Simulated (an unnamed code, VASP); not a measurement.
# Cross-check of HfTeS between VASP and the unnamed code, part 2 of 2

Aim: how closely do two programs agree when they are given the same cell, functional and k mesh? The cell is taken from a series of runs on this material, whose earlier steps may have relaxed, scaled, displaced or heated it; both programs get it as it stands.

VASP 6.6.1 and the unnamed code.

So far: Starting point; VASP: zone-centre phonons, PBEsol.

### 3. The unnamed code: zone-centre phonons, PBEsol

Level of this step: the unnamed code beside VASP: Kohn-Sham DFT, plane waves, PBEsol (unnamed code).

The unnamed code runs on its PAW soft_1 files.

The same cell, functional, mesh and smearing now go to the unnamed code, which takes its cutoff from its data sets.

input.yaml

```yaml
crystal:
  lattice:
    - [3.6597096532, 0.0, 0.0]
    - [-1.8298548266, 3.2340831941, 0.0]
    - [0.0, 0.0, 30.0]
  atoms:
    - { symbol: Hf, position: [0.0004548247, 0.0009096494, 0.3388911122] }
    - { symbol: S, position: [0.3312634469, 0.6625268937, 0.3829138685] }
    - { symbol: Te, position: [0.6682817285, 0.3365634569, 0.2748616859] }
  periodic: [true, true, false]
kpoints:
  mp_grid: { grid: [15, 15, 1] }
hamiltonian:
  xc: pbesol
  pseudopotentials: { kind: paw, paw: { folder: soft_1 }, xc_functional: pbe }
scf:
  occupations: { method: methfessel_paxton, width: 0.2 }
output:
  eigenvalues: true
phonons:
  method: dfpt
```

On the command line:

```sh
> dft run input.yaml --threads 8 --pin off --max-ram 16384MiB --backend cpu --events-out ev --progress --plain --runs-dir out
```

Numbers of over 12 decimals in the logs are rounded to 6 here.

What it wrote:

```text
zone centre: on kpoints.mp_grid the ground state, and the responses unless they are solved on pairs of k-points, stand on 64 of the mesh's 225 k-points, reduced under 2 symmetry operations, with k and −k counted as one. Each operation leaves every solved displacement unchanged or reverses it
Engine: dft, aarch64-unknown-linux-gnu
Pseudopotentials: kind: paw
Pseudopotential: Hf, paw, valence charge 26, recommended cutoff 420 eV (normal), soft_1/Hf.paw
Pseudopotential: S, paw, valence charge 6, recommended cutoff 420 eV (normal), soft_1/S.paw
Pseudopotential: Te, paw, valence charge 16, recommended cutoff 420 eV (normal), soft_1/Te.paw
Functional definition: PBEsol
  exchange = pbesol_x
  correlation = pbesol_c
Crystal: 3 atoms, lattice volume = 355.074 Å³
Basis set: ecut = 420 eV, 6949 PW (Γ), exchange–correlation on 50×50×432 points (8 copies of the dense FFT grid, shifted against one another)
Bands: 29, of which v1, the nominal top of the filled ones, is band 24 counted from 1 (23 counted from 0)
Symmetry: 2 space group operations
k-points: 64 of 225 (time reversal used)
Non-local potential: Hf, projectors of the file, l = 0: 3, l = 1: 2, l = 2: 2, l = 3: 3
Non-local potential: S, projectors of the file, l = 0: 2, l = 1: 2, l = 2: 1
Non-local potential: Te, projectors of the file, l = 0: 2, l = 1: 2, l = 2: 2, l = 3: 1
PAW form: soft (Blöchl's): semilocal exchange-correlation on the pseudo side does not see the compensation charge
PAW frozen core: Hf, regenerated for the run's functional, and the local potential with it (the file was generated under x = pbe(κ = 0.804, μ = 0.219515), c = pbe(β = 0.066725))
PAW frozen core: S, regenerated for the run's functional, and the local potential with it (the file was generated under x = pbe(κ = 0.804, μ = 0.219515), c = pbe(β = 0.066725))
PAW frozen core: Te, regenerated for the run's functional, and the local potential with it (the file was generated under x = pbe(κ = 0.804, μ = 0.219515), c = pbe(β = 0.066725))
PAW one-centre angular grid: Hf, 590 points (default); XC on 64 Gauss nodes
PAW one-centre angular grid: S, 110 points (default); XC on 64 Gauss nodes
PAW one-centre angular grid: Te, 590 points (default); XC on 64 Gauss nodes
Initial density: superposition of atomic densities (neutral atoms: chi_scale 0, normalization atom)
Initial wavefunctions: pseudopotential atomic-orbital guess
Functional: x = pbesol(κ = 0.804, μ = 0.123457), c = pbesol(β = 0.046)
SCF iter   1: F=—  HF=-23389.304451 eV  |F-HF|=—  |Δ(HF+E_count)|=         —  Δρ=1.75e-2  dr2=1.69e0  ethr=3.10e-3  ⟨swp⟩=13.4  Hψ=12949  notcnv=0
preconditioner: auto → LDOS  [metal: Δε(μ)=0.041 eV  Ē_g=11.384 eV  σ=0.200 eV  W_gap=0.17  n_scr=24 (ndim 8)  ℏωp=10.8 eV  f_vac=0.760  D(μ)=0.62/eV (n_scr^D=4)  β→1.0]
SCF iter   2: F=—  HF=-23389.337621 eV  |F-HF|=—  |Δ(HF+E_count)|=   3.32e-2  S|Δr|=    0.00e0  Δρ=1.49e-2  dr2=2.17e0  ethr=3.10e-3  ⟨swp⟩=4.5  Hψ=5254  notcnv=0  defer=10
SCF iter   3: F=—  HF=-23388.833205 eV  |F-HF|=—  |Δ(HF+E_count)|=   5.04e-1  S|Δr|=    0.00e0  Δρ=3.07e-3  dr2=3.19e-1  ethr=3.10e-3  ⟨swp⟩=4.2  Hψ=5201  notcnv=0  defer=7
SCF iter   4: F=—  HF=-23388.797576 eV  |F-HF|=—  |Δ(HF+E_count)|=   3.56e-2  S|Δr|=    0.00e0  Δρ=1.46e-3  dr2=1.02e-2  ethr=6.65e-4  ⟨swp⟩=2.7  Hψ=3498  notcnv=0  defer=6
SCF iter   5: F=—  HF=-23388.797956 eV  |F-HF|=—  |Δ(HF+E_count)|=   3.80e-4  S|Δr|=    0.00e0  Δρ=6.04e-4  dr2=9.99e-4  ethr=2.13e-5  ⟨swp⟩=3.0  Hψ=4269  notcnv=0  defer=6
SCF iter   6: F=—  HF=-23388.797142 eV  |F-HF|=—  |Δ(HF+E_count)|=   8.15e-4  S|Δr|=    0.00e0  Δρ=1.97e-4  dr2=1.65e-4  ethr=2.08e-6  ⟨swp⟩=2.9  Hψ=3966  notcnv=0  defer=6
SCF iter   7: F=—  HF=-23388.797159 eV  |F-HF|=—  |Δ(HF+E_count)|=   1.70e-5  S|Δr|=    0.00e0  Δρ=6.05e-5  dr2=2.70e-5  ethr=3.45e-7  ⟨swp⟩=3.0  Hψ=4046  notcnv=0  defer=6
SCF iter   8: F=—  HF=-23388.797166 eV  |F-HF|=—  |Δ(HF+E_count)|=   7.75e-6  S|Δr|=    0.00e0  Δρ=2.17e-5  dr2=1.53e-6  ethr=5.62e-8  ⟨swp⟩=3.4  Hψ=3806  notcnv=0  defer=6
SCF iter   9: F=—  HF=-23388.797245 eV  |F-HF|=—  |Δ(HF+E_count)|=   7.90e-5  S|Δr|=    0.00e0  Δρ=4.86e-6  dr2=8.48e-8  ethr=3.19e-9  ⟨swp⟩=3.1  Hψ=4077  notcnv=0  defer=6
SCF iter  10: F=—  HF=-23388.797246 eV  |F-HF|=—  |Δ(HF+E_count)|=   2.08e-7  S|Δr|=    0.00e0  Δρ=1.55e-6  dr2=7.04e-9  ethr=1.77e-10  ⟨swp⟩=3.5  Hψ=4512  notcnv=0  defer=6
SCF iter  11: F=—  HF=-23388.797246 eV  |F-HF|=—  |Δ(HF+E_count)|=   5.57e-8  S|Δr|=    0.00e0  Δρ=4.08e-7  dr2=6.58e-10  ethr=1.47e-11  ⟨swp⟩=3.3  Hψ=4242  notcnv=0  defer=6
SCF iter  12: F=—  HF=-23388.797246 eV  |F-HF|=—  |Δ(HF+E_count)|=   5.50e-9  S|Δr|=    0.00e0  Δρ=1.36e-7  dr2=5.15e-11  ethr=1.37e-12  ⟨swp⟩=3.2  Hψ=4133  notcnv=0  defer=6
SCF iter  13: F=-23388.797246 eV  HF=-23388.797246 eV  |F-HF|=6.18e-10  |Δ(HF+E_count)|=   2.94e-9  S|Δr|=    0.00e0  Δρ=3.25e-8  dr2=3.38e-12  ethr=1.00e-12  ⟨swp⟩=16.0  Hψ=14845  notcnv=0
SCF 1 converged in 13 iterations: F = -23388.797246 eV  dr2 = 3.38e-12
  greatest PAW one-centre occupation: 0.998 electrons in one spin orbital (limit 2), on the Hf atom at site 0 (counted from 0), in its partial waves of l = 3
DFPT response loops at Γ: preconditioner auto → none (partly filled bands, converged f_vac=0.768); β = 0.50; Broyden in place of MSR1
SCF converged after 13 iterations
Stability not checked: this state was not tested for a lower state beside it, because cold or Methfessel-Paxton smearing, or corrected tetrahedra, fill the levels in a way that the test cannot read (fill_not_monotonic; see scf.lower_state_search)
Free energy (F): -23388.797246 eV
Harris-Foulkes:  -23388.797246 eV  (|F-HF|=6.18e-10)
Internal energy: -23388.798804 eV  (E = F + TS)
E sigma→0 (E₀):  -23388.797635 eV
Entropy (-TS):   0.001558 eV (0.519 meV/atom)
Fermi energy:    -4.717156 eV
Step filling:    the computed levels leave a gap of 0.0407 eV = 0.2 smearing widths at the electron count; against every level under it full and every level over it empty, smearing changes F+E_penalty+E_count by -0.102 meV and its σ→0 estimate by -0.491 meV
--- Per-component energies (eV) ---
  E_band       = -1171.974159
  E_kinetic    = 685.982032
  E_local      = -116529.069470  (includes V_loc(G=0)·N_el)
  E_nonlocal   = 170.637515
  E_hartree    = 57704.312288
  E_xc         = -473.780868
  E_vxc        = -438.657320  (∫ρ·V_xc dr)
  E_paw        = -12763.255475  (= ΣΔE_a)
  E_vpaw       = -469.491537  (= ΣTr[D̂ρ^β])
  E_aug_tail   = 0.000179  (compensation charges beyond the density's cutoff)
  E_ewald      = 47814.687177
  E_core_change = 1.687817  (= ΣΔE_core)
  E_smearing   = 0.001558  (= −TS)
  E_closure    = 0.000000  (closes the sum)
  Σ components = -23388.797246   (vs F -23388.797246, Δ=0.00e0)
--- Band table (eV; the first three rows and the last of 64) ---
  k-point 0: bands = [... 20 lower, -8.2774, -6.9782, -4.3806, -4.2183, -3.9372, -3.7632, -3.2891, -1.2475, ... 1 higher]
  k-point 1: bands = [... 20 lower, -8.2613, -6.8660, -4.9956, -4.5210, -3.8228, -3.4423, -3.0903, -1.1164, ... 1 higher]
  k-point 2: bands = [... 20 lower, -8.2205, -6.6976, -5.9224, -4.9158, -3.9406, -3.0061, -2.8244, -1.1817, ... 1 higher]
  k-point 63: bands = [... 20 lower, -8.6012, -8.0875, -7.1763, -6.7794, -3.8313, -2.8836, -1.6986, -0.9932, ... 1 higher]
--- Phonons (Γ-DFPT): 9 representative perturbations + reference, on 64 of 225 k-points (Σ response iterations 44) ---
  k mesh reduced under 2 symmetry operations, with k and −k counted as one. Each operation leaves every solved displacement unchanged or reverses it
  ASR residual: 3.423e-5 → 0.000e0 eV/Å²; symmetrization residual: 2.600e-5 eV/Å²
  ASR residual per site (eV/Å²): 3.42e-5 2.19e-5 1.78e-5
  Γ frequencies (cm⁻¹): 0.00 0.00 0.00 90.41 90.72 180.48 232.07 232.56 300.32
  non-analytic LO–TO correction: not included (Born effective charges unavailable; polar crystals: no LO–TO splitting at Γ)
```

It took 2.3 min on 8 threads of Arm Neoverse V1, shared host; peak memory 2.5 GiB.

In the SCF lines HF is the Harris–Foulkes energy and dr2 the Hartree energy of the density residual, in eV; the loop may stop once dr2 is under the threshold and the program's other checks hold. Hψ counts applications of the Hamiltonian.

### 4. Differences

Known differences besides the potentials themselves: the unnamed code cuts the interaction across the vacuum, VASP repeats the sheet without a dipole correction; the data sets hold 48 valence electrons in the unnamed code (on its PAW soft_1 files) and 22 in VASP; the cutoff is 420 eV in the unnamed code and 500 eV in VASP; the unnamed code makes its cores anew for this functional, VASP keeps those of its PBE data sets. Total energies have different zeros and are not compared.

Both answers:

| quantity | unnamed code | VASP | difference |
| --- | --- | --- | --- |
| optical mode 1 (cm⁻¹) | 90.4 | 90.0 | +0.44 % |
| optical mode 2 (cm⁻¹) | 90.7 | 90.5 | +0.24 % |
| optical mode 3 (cm⁻¹) | 180.5 | 180.7 | -0.12 % |
| optical mode 4 (cm⁻¹) | 232.1 | 231.7 | +0.14 % |
| optical mode 5 (cm⁻¹) | 232.6 | 232.4 | +0.08 % |
| optical mode 6 (cm⁻¹) | 300.3 | 301.0 | -0.22 % |

Modes are paired by rising frequency, not by their patterns, so a pair may set unlike modes beside each other; they are those without the splitting of longitudinal modes. Where the cell holds vacuum, a pressure given here is an average over it and none of the material.

### 5. Results

* r.m.s. difference of the optical zone-centre modes, each program's sorted by frequency (zone-centre phonons, PBEsol): 0.37 cm⁻¹

**Reading.** The r.m.s. difference of the optical zone-centre modes, each program's sorted by frequency is 0.37 cm⁻¹ (zone-centre phonons, PBEsol). The data sets hold unlike numbers of valence electrons (48 in the unnamed code and 22 in VASP), so part of the differences may come from the potentials. Such differences can come from data sets, numerical settings and the points named under the comparisons, not from the functional's error against experiment.

[Lines on the potential files, build, host, timing and source positions are cut from VASP's logs without a mark.]

[Logs are printed without paths, hosts, clocks, repeated set-up lines and the standing remarks that a program may print on its own settings, such as how far it seeks lower states.]

[Hosts, paths, dates, database ids (printed as entryN), source tags and the programs' standing remarks are cut or masked in the printed files.]

[VASP runs that did not converge can be left out without a line of their own.]
